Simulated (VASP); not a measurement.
# WCl2 (R-3m) in VASP: further runs

Aim: see how the results for WCl2 move with the level of theory and the settings. Levels: LDA, PBEsol. Tasks: single point, relaxation of cell and atoms.

Program: VASP 6.6.1. These are calculated values, not measurements. Logs are shortened: lines on timing, memory, paths and dates and some standing lists are left out, and cuts for length are marked.

## (1) The cell of the first run

The structure is trigonal, space group R-3m (No. 166). Conventional cell: a = 3.049 Å, b = 3.049 Å, c = 19.455 Å, α = 90.00°, β = 90.00°, γ = 120.00°. Within 3.2 Å of W (site symmetry -3m) lie 6 Cl at 2.46 Å and 6 W at 3.05 Å. Within 3.2 Å of Cl (site symmetry 3m) lie 3 W at 2.46 Å and 6 Cl at 3.05 Å.

## (2) Single point, LDA

File INCAR:

```
PREC = Accurate ; ENCUT = 520
EDIFF = 1E-6 ; ISMEAR = -1
SIGMA = 0.1 ; LREAL = F
LASPH = T ; NELM = 100
ALGO = Normal ; ISIF = 2
LWAVE = F ; LCHARG = T
GGA = CA ; LELF = T
LVHAR = T ; NBANDS = 21
```

File KPOINTS:

```
regular mesh
0
Gamma
  6 6 6
```

File POSCAR:

```
WCl2
1.0
    1.5242555228      2.6400880092      0.0000006589
   -1.5242555228      2.6400880092      0.0000006589
   -1.5242555228      0.8800277180      6.4851341414
W Cl
1 2
Direct
    0.0000000000      0.0000000000      0.0000000000
    0.2453348096      0.5093303809      0.7360044287
    0.7546651904      0.4906696191      0.2639955713
```

Potentials or basis: VASP PAW LDA potentials, release 64 (W_sv, Cl).

Command:

```console
cat potpaw_LDA.64/W_sv/POTCAR potpaw_LDA.64/Cl/POTCAR > POTCAR
mpirun -np 1 vasp_std > vasp.out
```

OUTCAR:

```text
PREC = Accurate
   ENCUT = 520
   EDIFF = 1E-6
   ISMEAR = -1
   LREAL = F
   LASPH = T
   NELM = 100
   ISIF = 2
   GGA = CA

 ion  position               nearest neighbor table
   1  0.000  0.000  0.000-   3 2.46   2 2.46   3 2.46   2 2.46   3 2.46   2 2.46
   2  0.245  0.509  0.736-   1 2.46   1 2.46   1 2.46
   3  0.755  0.491  0.264-   1 2.46   1 2.46   1 2.46

  LATTYP: Found a trigonal (rhomboedric) cell.
 ALAT       =     6.7197297948
 COS(alpha) =     0.8970937079

  Lattice vectors:

 A1 = (  -1.5242555228,   0.8800277180,   6.4851341414)
 A2 = (  -0.0000000000,  -1.7600602912,   6.4851334825)
 A3 = (   1.5242555228,   0.8800277180,   6.4851341414)

Analysis of symmetry for initial positions (statically):
=====================================================================
 Subroutine PRICEL returns:
 Original cell was already a primitive cell.

 Routine SETGRP: Setting up the symmetry group for a
 trigonal (rhombohedral) supercell.

 Subroutine GETGRP returns: Found 12 space group operations
 (whereof 12 operations were pure point group operations)
 out of a pool of 12 trial point group operations.

The static configuration has the point symmetry D_3d.

Analysis of symmetry for dynamics (positions and initial velocities):
=====================================================================
 Subroutine PRICEL returns:
 Original cell was already a primitive cell.

 Routine SETGRP: Setting up the symmetry group for a
 trigonal (rhombohedral) supercell.

 Subroutine GETGRP returns: Found 12 space group operations
 (whereof 12 operations were pure point group operations)
 out of a pool of 12 trial point group operations.

The dynamic configuration has the point symmetry D_3d.

 Subroutine INISYM returns: Found 12 space group operations
 (whereof 12 operations are pure point group operations),
 and found     1 'primitive' translations

----------------------------------------------------------------------------------------

                                     Primitive cell

  volume of cell :      52.1945

  direct lattice vectors                    reciprocal lattice vectors
     1.524255523  2.640088009  0.000000659     0.328028990  0.189387613  0.051399654
    -1.524255523  2.640088009  0.000000659    -0.328028990  0.189387651 -0.102799166
    -1.524255523  0.880027718  6.485134141     0.000000000 -0.000000038  0.154198820

  length of vectors
     3.048511046  3.048511046  6.719729795     0.382246793  0.392477222  0.154198820

  position of ions in fractional coordinates (direct lattice)
     0.000000000  0.000000000  0.000000000
     0.245334810  0.509330381  0.736004429
     0.754665190  0.490669619  0.263995571

  ion indices of the primitive-cell ions
   primitive index   ion index
                 1           1
                 2           2
                 3           3

----------------------------------------------------------------------------------------

 KPOINTS: regular mesh

Automatic generation of k-mesh.
 Grid dimensions read from file:
 generate k-points for:    6    6    6

 Generating k-lattice:

  Cartesian coordinates                     Fractional coordinates (reciprocal lattice)
     0.054671498  0.031564602  0.008566609     0.166666667 -0.000000000 -0.000000000
    -0.054671498  0.031564609 -0.017133194    -0.000000000  0.166666667  0.000000000
     0.000000000 -0.000000006  0.025699803     0.000000000  0.000000000  0.166666667

  Length of vectors
     0.063707799  0.065412870  0.025699803

  Shift w.r.t. Gamma in fractional coordinates (k-lattice)
     0.000000000  0.000000000  0.000000000

 Subroutine IBZKPT returns following result:
 ===========================================

 Found     32 irreducible k-points:

 Following reciprocal coordinates:
            Coordinates               Weight
  0.000000  0.000000  0.000000      1.000000
  0.166667  0.000000 -0.000000      6.000000
  0.333333 -0.000000 -0.000000      6.000000
  0.500000 -0.000000 -0.000000      3.000000
 -0.000000  0.166667  0.000000      6.000000
  0.333333  0.166667  0.000000      6.000000
[... 16 lines left out ...]
 -0.166667  0.500000  0.166667     12.000000
  0.000000 -0.333333  0.166667      6.000000
 [... further k-points ...]
   k-points           NKPTS =     32   k-points in BZ     NKDIM =     32   number of bands    NBANDS=     21
   number of dos      NEDOS =    301   number of ions     NIONS =      3
   total plane-waves  NPLWV =  28800
   dimension x,y,z NGX =    24 NGY =   24 NGZ =   50
   dimension x,y,z NGXF=    48 NGYF=   48 NGZF=  100
   ions per type =               1   2
   NGX,Y,Z   is equivalent  to a cutoff of  13.09, 13.09, 12.37 a.u.
   NGXF,Y,Z  is equivalent  to a cutoff of  26.18, 26.18, 24.74 a.u.
 SYSTEM =  unknown system
   PREC   = accura    normal or accurate (medium, high low for compatibility)
   ISTART =      0    job   : 0-new  1-cont  2-samecut
   ICHARG =      2    charge: 1-file 2-atom 10-const
   ISPIN  =      1    spin polarized calculation?
   LNONCOLLINEAR =      F non collinear calculations
   LSORBIT =      F    spin-orbit coupling
   LASPH  =      T    aspherical Exc in radial PAW
   ENCUT  =  520.0 eV  38.22 Ry    6.18 a.u.   5.67  5.67 12.49*2*pi/ulx,y,z
   NELM   =    100;   NELMIN=  2; NELMDL= -5     # of ELM steps
   EDIFF  = 0.1E-05   stopping-criterion for ELM
   LREAL  =      F    real-space projection
   EDIFFG = 0.1E-04   stopping-criterion for IOM
   NSW    =      0    number of steps for IOM
   IBRION =     -1    ionic relax: 0-MD 1-quasi-New 2-CG
   NFREE  =      0    steps in history (QN), initial steepest desc. (CG)
   ISIF   =      2    stress and relaxation
   ISYM   =      2    0-nonsym 1-usesym 2-fastsym
   POTIM  = 0.5000    time-step for ionic-motion
   TEBEG  =    0.0;   TEEND  =   0.0 temperature during run
   PSTRESS=    0.0 pullay stress
   NELECT =      28.0000    total number of electrons
   NUPDOWN=      -1.0000    fix difference up-down
   EMIN   =  10.00;   EMAX   =-10.00  energy-range for DOS
   EFERMI =   0.00;   METHOD = LEGACY
   ISMEAR =    -1;   SIGMA  =   0.10  broadening in eV -4-tet -1-fermi 0-gaus
   EFERMI_NEDOS =   21; number of points for ismear=-14 and -15
   IALGO  =     38    algorithm
   IMIX   =      4    mixing-type and parameters
     AMIX     =   0.40;   BMIX     =  1.00
     AMIX_MAG =   1.60;   BMIX_MAG =  1.00
  volume/ion in A,a.u.               =      17.40       117.41
  Fermi-wavevector in a.u.,A,eV,Ry     =   1.330207  2.513726 24.074827  1.769450
  Thomas-Fermi vector in A             =   2.459311
   LORBIT       =      0    0 simple, 1 ext, 2 COOP (PROOUT), +10 PAW based schemes
   GGA     = CA    functional components
   LHFCALC =     F    Hartree Fock is set to
   AEXX    =    0.0000 exact exchange contribution
   IVDW    =     0    specifies the selected vdW correction
   LEPSILON=     F    determine dielectric tensor
   LRPA    =     F    only Hartree local field effects (RPA)
 non-spin polarized calculation
  energy-cutoff  :      520.00
  volume of cell :       52.19
 maximum number of plane-waves:      1419
 NGX is ok and might be reduce to    24
   NGX = 11   NGY = 11   NGZ = 25

 number of electron      28.0000000 magnetization

 Free energy of the ion-electron system (eV)
  ---------------------------------------------------
  ext. energy  EPLUGINS =         0.00000000
  ---------------------------------------------------
  free energy    TOTEN  =       -19.54476728 eV

  energy without entropy =      -19.49623598  energy(sigma->0) =      -19.52050163

 E-fermi :   8.5859     XC(G=0): -11.3953

 val. band max:        8.4914730784   @ k =   0.3333  -0.0000  -0.0000
 cond. band min:       8.5919486617   @ k =   0.3333   0.0000   0.3333
 fundamental gap:      0.1004755833
 Fermi energy:         8.5858641103

 k-point     1 :       0.0000    0.0000    0.0000
  band No.  band energies     occupation
      1     -66.0724      2.00000
      2     -30.9080      2.00000
      3     -30.2204      2.00000
      4     -30.2204      2.00000
      5     -10.9968      2.00000
      6     -10.0081      2.00000
[... 13 lines left out ...]
     20      16.5597      0.00000
     21      17.5180      0.00000

 k-point     2 :       0.1667    0.0000   -0.0000
  band No.  band energies     occupation
      1     -66.0647      2.00000
      2     -30.8836      2.00000
      3     -30.3512      2.00000
      4     -30.2506      2.00000
      5     -10.6098      2.00000
      6      -9.8482      2.00000
[... 13 lines left out ...]
     20      15.7411      0.00000
     21      16.5046      0.00000

 k-point     3 :       0.3333   -0.0000   -0.0000
  band No.  band energies     occupation
      1     -66.0493      2.00000
      2     -30.8346      2.00000
      3     -30.6048      2.00000
      4     -30.3103      2.00000
      5      -9.7918      2.00000
      6      -9.3964      2.00000
[... 13 lines left out ...]
     20      15.3931      0.00000
     21      16.3131      0.00000

 k-point     4 :       0.5000   -0.0000   -0.0000
  band No.  band energies     occupation
      1     -66.0415      2.00000
      2     -30.8105      2.00000
      3     -30.7272      2.00000
      4     -30.3399      2.00000
      5      -9.4793      2.00000
      6      -8.9317      2.00000
[... 13 lines left out ...]
     20      13.6258      0.00000
     21      14.8186      0.00000

 k-point     5 :      -0.0000    0.1667    0.0000
  band No.  band energies     occupation
      1     -66.0647      2.00000
      2     -30.8836      2.00000
      3     -30.3512      2.00000
      4     -30.2506      2.00000
      5     -10.5938      2.00000
      6      -9.8691      2.00000
[... 13 lines left out ...]
     20      15.4619      0.00000
     21      16.5500      0.00000
[... 382 lines left out ...]
     20      14.2834      0.00000
     21      15.8269      0.00000

 k-point    22 :      -0.3333    0.5000    0.1667
  band No.  band energies     occupation
      1     -66.0415      2.00000
      2     -30.8099      2.00000
      3     -30.6639      2.00000
      4     -30.4074      2.00000
      5      -9.3791      2.00000
      6      -9.0574      2.00000
[... 13 lines left out ...]
     20      15.1647      0.00000
     21      16.3884      0.00000

 k-point    23 :      -0.1667    0.5000    0.1667
  band No.  band energies     occupation
      1     -66.0415      2.00000
      2     -30.8099      2.00000
      3     -30.6639      2.00000
      4     -30.4074      2.00000
      5      -9.3466      2.00000
      6      -9.0932      2.00000
[... 13 lines left out ...]
     20      15.3306      0.00000
     21      16.5542      0.00000

 k-point    24 :       0.0000   -0.3333    0.1667
  band No.  band energies     occupation
      1     -66.0492      2.00000
      2     -30.8346      2.00000
      3     -30.6048      2.00000
      4     -30.3103      2.00000
      5      -9.6651      2.00000
      6      -9.5322      2.00000
[... 13 lines left out ...]
     20      15.4798      0.00000
     21      16.6557      0.00000

 [... further k-points ...]

------------------------ aborting loop because EDIFF is reached ----------------------------------------

  FORCE on cell =-STRESS in cart. coord.  units (eV):
  Direction    XX          YY          ZZ          XY          YZ          ZX
  --------------------------------------------------------------------------------------
  -------------------------------------------------------------------------------------
  Total        0.1676224      0.1676224      0.2365496      0.0000000     -0.0000000      0.0000000
  in kB        5.1453811      5.1453811      7.2611890      0.0000000     -0.0000005      0.0000000
  external PRESSURE =       5.8506504 kB  Pullay stress =       0.0000000 kB

 VOLUME and BASIS-vectors are now :
 -----------------------------------------------------------------------------
  energy-cutoff  :      520.00
  volume of cell :       52.19
      direct lattice vectors                 reciprocal lattice vectors
     1.524255523  2.640088009  0.000000659     0.328028990  0.189387613  0.051399654
    -1.524255523  2.640088009  0.000000659    -0.328028990  0.189387651 -0.102799166
    -1.524255523  0.880027718  6.485134141     0.000000000 -0.000000038  0.154198820

 POSITION                                       TOTAL-FORCE (eV/Angst)
 -----------------------------------------------------------------------------------
      0.00000      0.00000      0.00000        -0.000000      0.000000      0.000000
     -1.52426      2.64009      4.77309        -0.000000      0.000000     -0.077097
     -0.00000      3.52012      1.71205         0.000000     -0.000000      0.077097
 -----------------------------------------------------------------------------------
    total drift:                               -0.000000     -0.000000      0.000000

  FREE ENERGIE OF THE ION-ELECTRON SYSTEM (eV)
  ---------------------------------------------------
  free  energy   TOTEN  =       -19.5447672810 eV

  energy  without entropy=      -19.4962359787  energy(sigma->0) =      -19.52050163
```

It took 12 s on 1 thread of Intel Xeon 8481C, shared host; peak memory 0.17 GiB.

Results:

| Quantity | Value |
| --- | --- |
| Free energy | -19.5448 eV |
| Pressure | 0.6 GPa |
| Largest force | 0.077 eV/Å |
| Band gap on the k mesh | zero (bands 14 and 15 overlap by 2.20 eV) |

Forces on the atoms (eV/Å):
```
W    0.000  0.000  0.000
Cl   0.000  0.000 -0.077
Cl   0.000  0.000  0.077
```

Stress tensor (GPa, compression positive):
```
0.51 0.00 0.00
0.00 0.51 0.00
0.00 0.00 0.73
```

Caveat: the k points lie up to 0.40 Å⁻¹ apart, too coarse for converged energies and pressures of a metal; spin-orbit coupling is left out, which moves the levels of the heavy elements.

## (3) Single point, LDA

File INCAR:

```
SYSTEM = WCl2
  ALGO = Normal
  EDIFF = 1E-6
  ENCUT = 520
  GGA = CA
  ISIF = 2
  ISMEAR = -1
  LASPH = .True.
  LCHARG = .False.
  LREAL = .False.
  LWAVE = .False.
  NBANDS = 21
  NELM = 100
  PREC = Accurate
  SIGMA = 0.1
```

File KPOINTS:

```
k-points
0
Gamma
  6 6 6
  0 0 0
```

File POSCAR:

```
WCl2
1.0
    1.5242553714      2.6400877470      0.0000006589
   -1.5242553714      2.6400877470      0.0000006589
   -1.5242553714      0.8800276306      6.4850706367
W Cl
1 2
Direct
    0.0000000000      0.0000000000      0.0000000000
    0.2453339324      0.5093321353      0.7360017971
    0.7546660676      0.4906678647      0.2639982029
```

Potentials or basis: VASP PAW LDA potentials, release 64 (W_sv, Cl).

Command:

```console
cat potpaw_LDA.64/W_sv/POTCAR potpaw_LDA.64/Cl/POTCAR > POTCAR
mpirun -np 1 vasp_std > vasp.out
```

Wall time 14 s (1 thread of Intel Xeon 8481C, shared host); peak memory 0.17 GiB.

Results (log left out):

```
Free energy            : -19.5448 eV
Pressure               : 0.6 GPa
Largest force          : 0.077 eV/Å
Band gap on the k mesh : zero (bands 14 and 15 overlap by 2.20 eV)
```

Forces on the atoms (eV/Å):
```
W    0.000  0.000  0.000
Cl   0.000  0.000 -0.077
Cl   0.000  0.000  0.077
```

Stress tensor (GPa, compression positive):
```
0.51 0.00 0.00
0.00 0.51 0.00
0.00 0.00 0.73
```

Levels at points of the mesh, in eV from the Fermi level:
```tsv
k point	band 10	band 11	band 12	band 13	band 14	band 15	band 16	band 17	band 18	band 19
(0.00, 0.00, 0.00)	-5.32	-3.71	-3.71	-3.48	-1.06	-1.06	1.01	1.01	2.40	4.83
(0.50, 0.00, 0.00)	-6.20	-6.03	-4.80	-3.78	1.14	1.48	2.41	2.43	3.49	4.89
(0.00, 0.50, 0.00)	-6.26	-6.11	-4.95	-3.98	0.79	1.71	2.43	2.74	3.13	4.33
(0.00, 0.00, 0.50)	-5.29	-3.78	-3.78	-2.73	-1.04	-1.04	1.04	1.04	3.40	5.04
```

Caveat: the k points lie up to 0.40 Å⁻¹ apart, too coarse for converged energies and pressures of a metal; spin-orbit coupling is left out, which moves the levels of the heavy elements.

## (4) Single point, PBEsol

This run uses another cell than the first one, of 18.82 Å³/atom.

File INCAR:

```
SYSTEM = WCl2
PREC = Accurate ; ENCUT = 520
EDIFF = 1E-6 ; ISMEAR = -1
SIGMA = 0.1 ; LREAL = .False.
LASPH = .True. ; NELM = 60
ALGO = Normal ; ISIF = 2
LWAVE = .False. ; LCHARG = .True.
GGA = PS ; LELF = .True.
LVHAR = .True. ; NBANDS = 21
```

File KPOINTS:

```
Automatic mesh
0
Gamma
  6 6 6
  0 0 0
```

File POSCAR:

```
WCl2
1.0
    1.5342869911      2.6574630219      0.0000006632
   -1.5342869911      2.6574630219      0.0000006632
   -1.5342869911      0.8858192791      6.9250734176
W Cl
1 2
Direct
    0.0000000000      0.0000000000      0.0000000000
    0.2501655883      0.4996688235      0.7504967648
    0.7498344117      0.5003311765      0.2495032352
```

Potentials or basis: VASP PAW PBE potentials, release 64 (W_sv, Cl).

Command:

```console
cat potpaw_PBE.64/W_sv/POTCAR potpaw_PBE.64/Cl/POTCAR > POTCAR
mpirun -np 1 vasp_std > vasp.out
```

It took 25 s on 1 thread of Intel Xeon 8481C, shared host; peak memory 0.19 GiB.

The run converged. Its results:

```yaml
Free_energy: -18.4813 eV
Pressure: 0.3 GPa
Largest_force: 0.051 eV/Å
Band_gap_on_the_k_mesh: zero (bands 14 and 15 overlap by 2.10 eV)
```

Forces on the atoms (eV/Å):
```
W    0.000  0.000  0.000
Cl   0.000  0.000 -0.051
Cl   0.000  0.000  0.051
```

Stress tensor (GPa, compression positive):
```
0.17 0.00 0.00
0.00 0.17 0.00
0.00 0.00 0.43
```

Levels at points of the mesh, in eV from the Fermi level:
```csv
k point,band 10,band 11,band 12,band 13,band 14,band 15,band 16,band 17,band 18,band 19
"(0.00, 0.00, 0.00)",-5.21,-3.73,-3.73,-3.33,-1.00,-1.00,1.01,1.01,2.17,4.89
"(0.50, 0.00, 0.00)",-6.07,-6.07,-4.81,-3.73,1.10,1.52,2.39,2.43,3.33,4.82
"(0.00, 0.50, 0.00)",-6.19,-6.03,-4.87,-3.82,0.89,1.62,2.39,2.78,2.90,4.32
"(0.00, 0.00, 0.50)",-5.20,-3.75,-3.75,-2.82,-0.99,-0.99,1.03,1.03,3.11,4.93
```

Caveat: the k points lie up to 0.40 Å⁻¹ apart, too coarse for converged energies and pressures of a metal; the PAW data sets were made with another functional, which shifts forces and pressure a little; spin-orbit coupling is left out, which moves the levels of the heavy elements; this functional lacks dispersion, which binds layers or chains, so the pressure and a relaxed spacing across them are unreliable.

[end of part 1 of 2]

The gap in the log of VASP goes by the Fermi energy; the results here count the filled bands.